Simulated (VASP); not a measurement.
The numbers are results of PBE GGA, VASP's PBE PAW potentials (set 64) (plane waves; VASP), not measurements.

VASP ran on this input.

**KPOINTS**
```
Automatic mesh
0
Gamma
6 6 6
0 0 0
```

### POSCAR
```
SrO
1
    0.0000000000     2.5761066810     2.5761066810
    2.5761066810     0.0000000000     2.5761066810
    2.5761066810     2.5761066810     0.0000000000
Sr O
1 1
Direct
  0.0000000000   0.0000000000   0.0000000000
  0.5000000000   0.5000000000   0.5000000000
```

### INCAR
```
! general
SYSTEM  = SrO
PREC    = Accurate
ENCUT   = 520
LREAL   = .FALSE.
LASPH   = .TRUE.

! electronic loop
EDIFF   = 1E-6
NELM    = 100
ALGO    = Normal
LMAXMIX = 4

! smearing
ISMEAR  = 0
SIGMA   = 0.05

! functional
GGA     = PE

! output
LWAVE   = .TRUE.
LCHARG  = .FALSE.
```

POTCAR, in this order: Sr_sv O (PBE.64 set). Program: vasp_std.

Task: Estimate the energy per atom (σ→0), pressure, band gap (on the k-mesh).

Result: 
```yaml
energy per atom (σ→0): -6.023 eV/atom
band gap (on the k-mesh): 3.27 eV
pressure: 2.79 GPa
```

**OSZICAR**
```
...
DAV:   8    -0.120438019017E+02    0.75269E-02   -0.13714E-01   396   0.408E+00    0.836E-01
DAV:   9    -0.120445634921E+02   -0.76159E-03   -0.12752E-02   512   0.953E-01    0.210E-01
DAV:  10    -0.120452197958E+02   -0.65630E-03   -0.10630E-03   404   0.334E-01    0.494E-02
DAV:  11    -0.120453339618E+02   -0.11417E-03   -0.17259E-04   440   0.115E-01    0.445E-02
DAV:  12    -0.120453491716E+02   -0.15210E-04   -0.25660E-05   428   0.496E-02    0.286E-02
DAV:  13    -0.120453478643E+02    0.13073E-05   -0.32018E-06   468   0.213E-02    0.254E-03
DAV:  14    -0.120453476846E+02    0.17975E-06   -0.33590E-07   224   0.586E-03
   1 F= -.12045348E+02 E0= -.12045348E+02  d E =-.659722E-15
```

The compound is SrO in the rock salt structure. The cell was held fixed and is slightly smaller than PBE's own equilibrium cell, hence the positive pressure.
